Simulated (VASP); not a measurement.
Data:

```
K2O
1.0
    0.00000     3.17433     3.17433
    3.17433     0.00000     3.17433
    3.17433     3.17433     0.00000
K O
2 1
Direct
  0.25000   0.25000   0.25000
  0.75000   0.75000   0.75000
  0.00000   0.00000   0.00000
```

All values below come from PBEsol GGA, VASP's PBE PAW potentials (set 64) (plane waves; VASP). Settings: 520 eV cut-off, 11×11×11 Γ-centred mesh, Gaussian smearing of 0.010 eV, potentials K_sv O.

Problem. Estimate the energy per atom (σ→0).

Solution. 
- energy per atom (σ→0) = -3.554 eV/atom

Only differences to runs with the same potentials and settings are physical.

The compound is K2O in the antifluorite structure. It was relaxed first.
